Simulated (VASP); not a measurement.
# 1T-HfTe2 monolayer and its bilayer, part 2 of 5

What are the lattice, gap and band positions of 1T-HfTe2 monolayer, and what does a second sheet change?

VASP 6.6.1, plane waves and PAW; the level of theory is named at each step.

So far. Step 2 (Relaxing the monolayer): The run ended after 6 ionic steps, 0.025 eV below its first step, once forces and stress met EDIFFG = -0.015. Step 3 (A second relaxation): The start already met the threshold, so nothing moved.

## Step 4: Potential and states of the slab

Level of this step: PBE with D3(BJ); plane waves and PAW (Hf, Te) (VASP).

A static run writes the electrostatic potential without exchange and correlation (LVHAR), which is flat in the vacuum and gives the level to count from. The dipole correction cancels the field that unlike faces would set up across the vacuum.

Contents of INCAR:

```
SYSTEM = HfTe2
PREC = Normal
ENCUT = 350
EDIFF = 1E-06
NELM = 120
ISMEAR = 0
SIGMA = 0.03
LREAL = .FALSE.
ALGO = Fast
GGA = PE
IVDW = 12
NBANDS = 14
LASPH = .TRUE.
LORBIT = 11
LWAVE = .FALSE.
LCHARG = .TRUE.
IDIPOL = 3
LDIPOL = .TRUE.
DIPOL = 0.5 0.5 0.5
LVHAR = .TRUE.
LVACPOTAV = .TRUE.
NEDOS = 1500
LELF = .TRUE.
```

Contents of POSCAR:

```
HfTe2
1.0
    3.9108628569      0.0000000000      0.0000000000
   -1.9554314285      3.3869065848      0.0000000000
    0.0000000000      0.0000000000     22.0000000000
Hf Te
1 2
Direct
    0.0000000000      0.0000000000      0.5000000000
    0.3333333333      0.6666666667      0.4191187066
    0.6666666667      0.3333333333      0.5808812934
```

Contents of KPOINTS:

```
Automatic mesh
0
Gamma
9 9 1
0 0 0
```

Contents of KPOINTS_OPT:

```
Line mode
14
Line-mode
Reciprocal
  0.00000000   0.00000000   0.00000000 GAMMA
  0.50000000   0.00000000   0.00000000 M

  0.50000000   0.00000000   0.00000000 M
  0.33333333   0.33333333   0.00000000 K

  0.33333333   0.33333333   0.00000000 K
  0.00000000   0.00000000   0.00000000 GAMMA
```

PAW data sets: Hf and Te (PBE family, release 64).

Run with:

```
$ mpirun -np 4 vasp_std
```

What it wrote:

```text
[banner, memory and clock lines left out]
running    4 mpi-ranks, on    1 nodes
 distrk:  each k-point on    4 cores,    1 groups
 distr:  one band on    1 cores,    4 groups

 POSCAR found type information on POSCAR HfTe
 POSCAR found :  2 types and       3 ions
 LDA part: xc-table for (Slater+PW92), standard interpolation
|                                                                             |
|           W    W    AA    RRRRR   N    N  II  N    N   GGGG   !!!           |
|           W    W   A  A   R    R  NN   N  II  NN   N  G    G  !!!           |
|           W    W  A    A  R    R  N N  N  II  N N  N  G       !!!           |
|           W WW W  AAAAAA  RRRRR   N  N N  II  N  N N  G  GGG   !            |
|           WW  WW  A    A  R   R   N   NN  II  N   NN  G    G                |
|           W    W  A    A  R    R  N    N  II  N    N   GGGG   !!!           |
|                                                                             |
|     The number of bands has been changed from the values supplied in        |
|     The orbitals not found in the WAVECAR file will be initialized with     |
|     random numbers, which is usually adequate. For correlated               |
|     calculations, however, you should redo the groundstate calculation.     |
|     I found NBANDS = 14. Now, NBANDS = 16.                                  |
|                                                                             |

 POSCAR, INCAR and KPOINTS ok, starting setup
 FFT: planning ... GRIDC
 FFT: planning ... GRID_SOFT
 FFT: planning ... GRID
 WAVECAR not read
 entering main loop
       N       E                     dE             d eps       ncg     rms          rms(c)
DAV:   1     0.702985543595E+02    0.70299E+02   -0.36352E+03   384   0.497E+02
DAV:   2    -0.115514870346E+02   -0.81850E+02   -0.74163E+02   592   0.103E+02
DAV:   3    -0.193943901173E+02   -0.78429E+01   -0.77258E+01   560   0.373E+01
DAV:   4    -0.196564174352E+02   -0.26203E+00   -0.26158E+00   536   0.825E+00
DAV:   5    -0.196633535819E+02   -0.69361E-02   -0.69355E-02   624   0.128E+00    0.113E+01
RMM:   6    -0.188279299758E+02    0.83542E+00   -0.10728E+00   418   0.403E+00    0.629E+00
RMM:   7    -0.186916073364E+02    0.13632E+00   -0.57792E-01   439   0.302E+00    0.125E+00
RMM:   8    -0.186839808025E+02    0.76265E-02   -0.41915E-02   481   0.101E+00    0.561E-01
RMM:   9    -0.186818386598E+02    0.21421E-02   -0.84734E-03   490   0.479E-01    0.143E-01
RMM:  10    -0.186814927594E+02    0.34590E-03   -0.36700E-03   482   0.309E-01    0.977E-02
RMM:  11    -0.186809683830E+02    0.52438E-03   -0.14896E-03   507   0.168E-01    0.683E-02
RMM:  12    -0.186810368801E+02   -0.68497E-04   -0.58172E-04   506   0.984E-02    0.303E-02
RMM:  13    -0.186812555392E+02   -0.21866E-03   -0.97371E-05   529   0.475E-02    0.174E-02
RMM:  14    -0.186815921968E+02   -0.33666E-03   -0.72366E-05   489   0.358E-02    0.165E-02
RMM:  15    -0.186816371660E+02   -0.44969E-04   -0.10481E-05   488   0.147E-02    0.106E-02
RMM:  16    -0.186817762973E+02   -0.13913E-03   -0.88760E-06   476   0.128E-02    0.448E-03
RMM:  17    -0.186818042108E+02   -0.27914E-04   -0.31063E-06   445   0.640E-03    0.273E-03
RMM:  18    -0.186818239532E+02   -0.19742E-04   -0.97596E-07   384   0.408E-03    0.218E-03
RMM:  19    -0.186818329059E+02   -0.89527E-05   -0.67688E-07   408   0.285E-03    0.814E-04
RMM:  20    -0.186818346688E+02   -0.17629E-05   -0.23751E-07   347   0.189E-03    0.688E-04
RMM:  21    -0.186818350495E+02   -0.38075E-06   -0.69265E-08   285   0.117E-03
|                                                                             |
|           W    W    AA    RRRRR   N    N  II  N    N   GGGG   !!!           |
|           W    W   A  A   R    R  NN   N  II  NN   N  G    G  !!!           |
|           W    W  A    A  R    R  N N  N  II  N N  N  G       !!!           |
|           W WW W  AAAAAA  RRRRR   N  N N  II  N  N N  G  GGG   !            |
|           WW  WW  A    A  R   R   N   NN  II  N   NN  G    G                |
|           W    W  A    A  R    R  N    N  II  N    N   GGGG   !!!           |
|                                                                             |
|     Did not find any points to average over, which means that no vacuum     |
|     field-free region was found. Please increase the size of  your cell     |
|     in the dimension of the dipole correction to obtain accurate            |
|     workfunction values.                                                    |
|                                                                             |

   1 F= -.19595459E+02 E0= -.19594886E+02  d E =-.114718E-02
 Start KPOINTS_OPT (optional k-point list driver)
k-point batch [1-12\42]
       N       E                     dE             ncg
DAV:   1    -0.146356485516E+03   -0.18558E+04      384
DAV:   2    -0.103501815712E+04   -0.88866E+03      656
DAV:   3    -0.113592608078E+04   -0.10091E+03      552
DAV:   4    -0.113897587322E+04   -0.30498E+01      528
DAV:   5    -0.113908927954E+04   -0.11341E+00      584
DAV:   6    -0.113909039363E+04   -0.11141E-02      528
DAV:   7    -0.113909044942E+04   -0.55793E-04      584
DAV:   8    -0.113909045009E+04   -0.67217E-06      432
[...]
k-point batch [37-42\42]
       N       E                     dE             ncg
DAV:   1     0.173134866349E+04   -0.40041E+03      192
DAV:   2     0.131972880202E+04   -0.41162E+03      296
DAV:   3     0.126534977385E+04   -0.54379E+02      288
DAV:   4     0.126353103707E+04   -0.18187E+01      240
DAV:   5     0.126348217388E+04   -0.48863E-01      312
DAV:   6     0.126348159256E+04   -0.58132E-03      264
DAV:   7     0.126348157034E+04   -0.22222E-04      320
DAV:   8     0.126348156994E+04   -0.39270E-06      232
```

It took 37 s on 4 MPI ranks of AMD EPYC 7R43, shared host; peak memory 0.5 GiB; 2.4 min of CPU time.

From OUTCAR (step 4):

```text
The static configuration has the point symmetry D_3d.

 Found     12 irreducible k-points:

   k-points           NKPTS =     12   k-points in BZ     NKDIM =     12   number of bands    NBANDS=     16

   NELECT =      16.0000    total number of electrons

 E-fermi :  -1.5811

 k-point     1 :       0.0000    0.0000    0.0000
  band No.  band energies     occupation
    ...
      2     -12.5830      2.00000
      3      -6.1049      2.00000
      4      -3.5187      2.00000
      5      -3.5187      2.00000
      6      -3.0396      2.00000
      7      -1.0594      0.00000
      8      -1.0594      0.00000
      9      -0.5878      0.00000
     10      -0.5878      0.00000
     11      -0.5869      0.00000
    ...

 k-point     2 :       0.1111    0.0000    0.0000
  band No.  band energies     occupation
    ...
      4      -4.0587      2.00000
      5      -3.4822      2.00000
      6      -2.6880      2.00000
      7      -2.2898      2.00000
      8      -1.6530      1.99930
      9      -0.7022      0.00000
     10      -0.0071      0.00000
     11      -0.0018      0.00000
     12       1.9785      0.00000
     13       2.5628      0.00000
    ...

 Edisp (eV)   -0.91362

  Total       0.00176     0.00176    -0.07320    -0.00000    -0.00000     0.00000
  in kB       0.00967     0.00967    -0.40244    -0.00000    -0.00000     0.00000
  external pressure =       -0.13 kB  Pullay stress =        0.00 kB

 POSITION                                       TOTAL-FORCE (eV/Angst)
 -----------------------------------------------------------------------------------
      0.00000      0.00000     11.00000         0.000000      0.000000      0.000000
     -0.00000      2.25794      9.22061        -0.000000      0.000000      0.012789
      1.95543      1.12897     12.77939        -0.000000      0.000000     -0.012789
 -----------------------------------------------------------------------------------
    total drift:                               -0.000000     -0.000000      0.000000

  FREE ENERGIE OF THE ION-ELECTRON SYSTEM (eV)
  ---------------------------------------------------
  free  energy   TOTEN  =       -19.5954592443 eV

  energy  without entropy=      -19.5943120663  energy(sigma->0) =      -19.59488566

 vacuum level on the upper side and lower side of the slab         3.175         3.175

 total charge
# of ion       s       p       d       tot
------------------------------------------
    1        0.475   0.520   1.886   2.880
    2        1.373   2.056   0.032   3.461
    3        1.373   2.056   0.032   3.461
--------------------------------------------------
tot          3.221   4.631   1.950   9.802

[... 8 parts as in an earlier step ...]

[... 5 further parts left out ...]
```

This step gave:

| Property | Result |
| --- | --- |
| vacuum levels | 3.175, 3.175 eV |
| work functions of the upper and lower face | 4.756, 4.756 eV |

The electronic bands at the labelled points (eV, zero at the Fermi level; # counts the bands kept):

| point | #3 | #4 | #5 | #6 | #7 | #8 | #9 | #10 |
| --- | --- | --- | --- | --- | --- | --- | --- | --- |
| Γ | -1.94 | -1.46 | 0.52 | 0.52 | 0.99 | 0.99 | 0.99 | 3.89 |
| 0.46 of the way | -2.40 | -1.87 | -1.05 | -0.67 | 0.48 | 2.04 | 2.13 | 3.31 |
| M | -2.60 | -2.13 | -1.81 | -0.93 | -0.01 | 2.58 | 2.69 | 3.55 |
| 0.54 of the way | -2.71 | -2.43 | -2.23 | -1.91 | 1.02 | 2.43 | 2.49 | 3.55 |
| K | -3.65 | -2.52 | -2.16 | -2.16 | 1.67 | 2.13 | 2.13 | 3.93 |
| 0.54 of the way | -2.69 | -1.91 | -1.55 | -0.96 | 1.03 | 1.56 | 2.46 | 3.32 |
| Γ | -1.94 | -1.46 | 0.52 | 0.52 | 0.99 | 0.99 | 0.99 | 3.89 |

Of the projections kept (Hf, Te), the largest for each band there; the rest of the weight can lie on other orbitals:

| point | #3 | #4 | #5 | #6 | #7 | #8 | #9 | #10 |
| --- | --- | --- | --- | --- | --- | --- | --- | --- |
| Γ | Hf 0.58 | Te 0.92 | Te 0.95 | Te 0.95 | Hf 0.95 | Hf 0.95 | Hf 0.88 | Te 0.53 |
| M | Te 0.55 | Hf 0.51 | Te 0.83 | Te 0.84 | Hf 0.83 | Hf 0.99 | Hf 0.98 | Hf 0.74 |
| K | Te 0.61 | Te 0.78 | Te 0.65 | Te 0.65 | Hf 0.97 | Hf 0.83 | Hf 0.83 | Hf 0.82 |
| Γ | Hf 0.58 | Te 0.92 | Te 0.95 | Te 0.95 | Hf 0.95 | Hf 0.95 | Hf 0.88 | Te 0.53 |

Zero at the Fermi level. Table of planar average of the electrostatic potential by height:

| height (Å) | planar average of the electrostatic potential (eV) |
| --- | --- |
| 0.0 | 4.76 |
| 0.5 | 4.76 |
| 1.0 | 4.76 |
| 1.5 | 4.76 |
| 2.0 | 4.76 |
| 2.5 | 4.76 |
| 3.0 | 4.76 |
| 3.5 | 4.76 |
| 4.0 | 4.76 |
| 4.5 | 4.76 |
| 5.0 | 4.76 |
| 5.5 | 4.75 |
| 6.0 | 4.75 |
| 6.5 | 4.73 |
| 7.0 | 4.66 |
| 7.5 | 4.34 |
| 8.0 | 3.04 |
| 8.5 | -2.99 |
| 9.0 | -12.7 |
| 9.5 | -12.7 |
| 10.0 | -5.35 |
| 10.5 | -4.69 |
| 11.0 | -6.16 |
| 11.5 | -4.69 |
| 12.0 | -5.35 |
| 12.5 | -12.7 |
| 13.0 | -12.7 |
| 13.5 | -2.99 |
| 14.0 | 3.04 |
| 14.5 | 4.34 |
| 15.0 | 4.66 |
| 15.5 | 4.73 |
| 16.0 | 4.75 |
| 16.5 | 4.75 |
| 17.0 | 4.76 |
| 17.5 | 4.76 |
| 18.0 | 4.76 |
| 18.5 | 4.76 |
| 19.0 | 4.76 |
| 19.5 | 4.76 |
| 20.0 | 4.76 |
| 20.5 | 4.76 |
| 21.0 | 4.76 |
| 21.5 | 4.76 |

Density of states in the PAW spheres, an atom over height of the layer and energy from the Fermi level.

Ten even steps from '_' (0.00 states/eV) to '@' (1.18 states/eV), each cell a mean:
```
__::__
__==__
______
--::--
--..--
**++**
**@@**
**@@**
++**++
::--::
--==--
--==--
::--::
..::..
______
______
______
______
______
______
______
______
```
Columns: height of the layer (Å) from 9.2 to 12.8; rows upwards: energy from the Fermi level (eV) from -7.9 to 0.5.

Valence density in the ca plane at fractional y = 0.000, with atoms of Hf within 0.2 Å of it. It is the smooth field of the valence electrons, not physical close to the nuclei.

Values in e/Å³, 6 rows by 16 columns, each cell a mean:
```
0.00 0.00 0.00 0.00 0.00 0.01 0.04 0.11 0.19 0.19 0.13 0.05 0.01 0.00 0.00 0.00
0.00 0.00 0.00 0.00 0.00 0.01 0.09 0.21 0.18 0.17 0.22 0.12 0.02 0.00 0.00 0.00
0.00 0.00 0.00 0.00 0.00 0.02 0.16 0.31 0.18 0.15 0.30 0.21 0.03 0.00 0.00 0.00
0.00 0.00 0.00 0.00 0.00 0.02 0.15 0.29 0.18 0.15 0.29 0.19 0.03 0.00 0.00 0.00
0.00 0.00 0.00 0.00 0.00 0.01 0.07 0.18 0.19 0.18 0.19 0.09 0.02 0.00 0.00 0.00
0.00 0.00 0.00 0.00 0.00 0.01 0.03 0.10 0.17 0.18 0.11 0.04 0.01 0.00 0.00 0.00
```
Columns run along c (16.0 Å, from fractional 0.10 to 0.82 of the cell), rows up along a (3.9 Å). Atoms in or near the plane, at fractional coordinates: Hf at (0.50, 0.00).

ELF in the ca plane at fractional y = 0.000, with atoms of Hf within 0.2 Å of it. It is the smooth field of the valence electrons, not physical close to the nuclei.

Ten even steps from '0' (0.00) to '9' (0.82), each cell a mean:
```
00000000000000000011210000001221000000000000
00000000000000001234543100134543210000000000
00000000000000013577886311367887542000000000
00000000000000246899998532589999874200000000
00000000000001257999998643689999986310000000
00000000000000247999998633589999975210000000
00000000000000124688987421478988753100000000
00000000000000001346664200246665321000000000
00000000000000000112321000012332100000000000
00000000000000000001100000000110000000000000
```
Columns run along c (16.0 Å, from fractional 0.10 to 0.82 of the cell), rows up along a (3.9 Å). Atoms in or near the plane, at fractional coordinates: Hf at (0.50, 0.00).

The map of layer states is cut here 0.5 eV above the Fermi level, so it leaves out the states above that.

The vacuum level lies 4.76 eV above the Fermi level at the upper face; both faces agree, as the slab has next to no dipole.

The program found no field-free point at its default tolerance, but its printed level agrees with the flat part of the planar average.

On this mesh the fine structure of the density of states is sampling noise, and high empty states may be cut by the number of bands.

## Step 5: The slab in a field, field -0.1

A field across the slab, with the atoms held, gives the electronic response: the dipole changes linearly with the field, and the energy has a linear term from the slab's own dipole and a quadratic one from its polarisability.

INCAR: that of step 4 with these lines changed.

```diff
@@ -15,3 +15,4 @@
 LWAVE = .FALSE.
-LCHARG = .TRUE.
+LCHARG = .FALSE.
+KPAR = 4
 IDIPOL = 3
@@ -19,5 +20,2 @@
 DIPOL = 0.5 0.5 0.5
-LVHAR = .TRUE.
-LVACPOTAV = .TRUE.
-NEDOS = 1500
-LELF = .TRUE.
+EFIELD = -0.1
```

POSCAR is that of step 4.

KPOINTS is that of step 4.

Run with:

```
$ mpirun -np 4 vasp_std
```

What it wrote:

```text
[... set-up lines as in an earlier step ...]
 entering main loop
       N       E                     dE             d eps       ncg     rms          rms(c)
DAV:   1     0.766104479845E+02    0.76610E+02   -0.37867E+03   336   0.578E+02
DAV:   2    -0.104839947759E+02   -0.87094E+02   -0.81386E+02   544   0.115E+02
DAV:   3    -0.193500731197E+02   -0.88661E+01   -0.86352E+01   468   0.434E+01
DAV:   4    -0.196667760412E+02   -0.31670E+00   -0.31493E+00   476   0.986E+00
[...]
RMM:  19    -0.186840637493E+02   -0.11727E-04   -0.72687E-07   319   0.392E-03    0.658E-04
RMM:  20    -0.186840655976E+02   -0.18483E-05   -0.25758E-07   290   0.247E-03    0.100E-03
RMM:  21    -0.186840662929E+02   -0.69534E-06   -0.71304E-08   228   0.161E-03
   1 F= -.19597690E+02 E0= -.19597117E+02  d E =-.114713E-02
```

It took 19 s on 4 MPI ranks; peak memory 0.68 GiB.

OUTCAR, selected parts (step 5):

```text
 Edisp (eV)   -0.91362

  Total       0.00357     0.00357    -0.07557    -0.00000    -0.00000    -0.00000
  in kB       0.01964     0.01964    -0.41549    -0.00000    -0.00000    -0.00000
  external pressure =       -0.13 kB  Pullay stress =        0.00 kB

 POSITION                                       TOTAL-FORCE (eV/Angst)
 -----------------------------------------------------------------------------------
      0.00000      0.00000     11.00000        -0.000000      0.000000      0.022491
     -0.00000      2.25794      9.22061        -0.000000      0.000000      0.001172
      1.95543      1.12897     12.77939         0.000000     -0.000000     -0.023664
 -----------------------------------------------------------------------------------
    total drift:                               -0.000000     -0.000000      0.000041

  FREE ENERGIE OF THE ION-ELECTRON SYSTEM (eV)
  ---------------------------------------------------
  free  energy   TOTEN  =       -19.5976904876 eV

  energy  without entropy=      -19.5965433587  energy(sigma->0) =      -19.59711692

[... 2 parts as in an earlier step ...]

[... 1 further part left out ...]
[key lines of the parts left out:]
E-fermi :  -1.5816
```

Numbers from this step:

* energy at zero smearing: -19.60 eV
* Fermi energy: -1.582 eV
* dipole moment: 0, 0, -0.04458 e·Å

VASP counts the dipole in electrons times Å, so a positive number points the physical dipole along −c. A positive EFIELD is likewise a physical field along −c.

Energy at zero smearing: -19.59712 eV.

## Step 6: The slab in a field, field 0.1

INCAR: that of step 5 with these lines changed.

```diff
@@ -20,2 +20,2 @@
 DIPOL = 0.5 0.5 0.5
-EFIELD = -0.1
+EFIELD = 0.1
```

POSCAR is that of step 5.

KPOINTS is that of step 5.

Run with:

```
$ mpirun -np 4 vasp_std
```

What it wrote:

```text
[... set-up lines as in an earlier step ...]
 entering main loop
       N       E                     dE             d eps       ncg     rms          rms(c)
DAV:   1     0.765321047246E+02    0.76532E+02   -0.37916E+03   336   0.578E+02
DAV:   2    -0.111453263568E+02   -0.87677E+02   -0.81299E+02   578   0.116E+02
DAV:   3    -0.194026334254E+02   -0.82573E+01   -0.81161E+01   474   0.421E+01
DAV:   4    -0.196703271904E+02   -0.26769E+00   -0.26690E+00   476   0.926E+00
[...]
RMM:  19    -0.186840631315E+02   -0.33864E-04   -0.14685E-06   341   0.546E-03    0.521E-03
RMM:  20    -0.186840651255E+02   -0.19940E-05   -0.62149E-07   311   0.339E-03    0.319E-03
RMM:  21    -0.186840651181E+02    0.74975E-08   -0.87809E-08   234   0.178E-03
   1 F= -.19597689E+02 E0= -.19597116E+02  d E =-.114703E-02
```

Elapsed: 20 s, on 4 MPI ranks; peak memory 0.66 GiB; 74 s of CPU time.

OUTCAR, selected parts (step 6):

```text
 Edisp (eV)   -0.91362

  Total       0.00583     0.00583    -0.07487    -0.00000    -0.00000     0.00000
  in kB       0.03205     0.03205    -0.41162    -0.00000    -0.00000     0.00000
  external pressure =       -0.12 kB  Pullay stress =        0.00 kB

 POSITION                                       TOTAL-FORCE (eV/Angst)
 -----------------------------------------------------------------------------------
      0.00000      0.00000     11.00000         0.000000     -0.000000     -0.022504
     -0.00000      2.25794      9.22061         0.000000     -0.000000      0.023337
      1.95543      1.12897     12.77939        -0.000000      0.000000     -0.000832
 -----------------------------------------------------------------------------------
    total drift:                                0.000000      0.000000     -0.000036

  FREE ENERGIE OF THE ION-ELECTRON SYSTEM (eV)
  ---------------------------------------------------
  free  energy   TOTEN  =       -19.5976893128 eV

  energy  without entropy=      -19.5965422815  energy(sigma->0) =      -19.59711580

[... 2 parts as in an earlier step ...]

[... 1 further part left out ...]
[key lines of the parts left out:]
E-fermi :  -1.5817
```

This step gave:

```
dipole moment : 0, 0, 0.04452 e·Å
```

Energy at zero smearing: -19.59712 eV.

(Part 2 of 5 ends here.)

[Lines on the potential files, build, host, timing and source positions are cut from VASP's logs without a mark.]

[Logs are printed without paths, hosts, clocks, repeated set-up lines and the standing remarks that a program may print on its own settings, such as how far it seeks lower states.]

[Hosts, paths, dates, database ids (printed as entryN), source tags and the programs' standing remarks are cut or masked in the printed files.]

[Runs that stopped without an error message from VASP are left out.]

[In band tables of VASP the shares of atoms and orbitals are scaled to a sum of 1 inside the atoms' spheres.]
